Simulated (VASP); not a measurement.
A convergence study with VASP on BaTiO$_{3}$ (cubic perovskite): one setting is varied, all else stays as given below, so the limit is that of these other settings. Each run relaxes cell and ions from the cell shown. The basis is that of the starting cell, so low cut-offs carry a Pulay error.

```
CELL_PARAMETERS angstrom
      4.00000     0.00000     0.00000
      0.00000     4.00000     0.00000
      0.00000     0.00000     4.00000
ATOMIC_POSITIONS crystal
  Ba 0.00000 0.00000 0.00000
  Ti 0.50000 0.50000 0.50000
  O  0.50000 0.00000 0.50000
  O  0.00000 0.50000 0.50000
  O  0.50000 0.50000 0.00000
```

Level of theory: PBE GGA, VASP's PBE PAW potentials (set 64) (plane waves; VASP). The tightest run used: 800 eV cut-off, 4×4×4 Γ-centred mesh, Gaussian smearing of 0.050 eV, potentials Ba_sv Ti_sv O.

Gaps are read on the run's mesh, which can miss a band edge.

```csv
setting,relaxed volume (Å³/atom),E (eV/atom),gap on the mesh (eV),plane waves
ENCUT = 250,10.644,-8.7618,1.974,592
ENCUT = 300,11.573,-8.2046,1.899,770
ENCUT = 350,12.302,-8.0340,1.822,968
ENCUT = 400,12.763,-7.9981,1.734,1189
ENCUT = 450,13.015,-7.9931,1.698,1406
```

**Question.** These are the cheaper rows. Estimate the results at ENCUT = 800, and how far the last row shown lies from them.

**Answer.** 
| quantity | tightest run | last row shown is off by |
|---|---|---|
| relaxed volume (Å³/atom) | 13.123 | -0.108 |
| E (eV/atom) | -7.9977 | 0.0046 |
| gap on the mesh (eV) | 1.682 | 0.016 |

The compound is BaTiO3 in the cubic perovskite structure, the ideal cubic form; the compound distorts at low or room temperature.
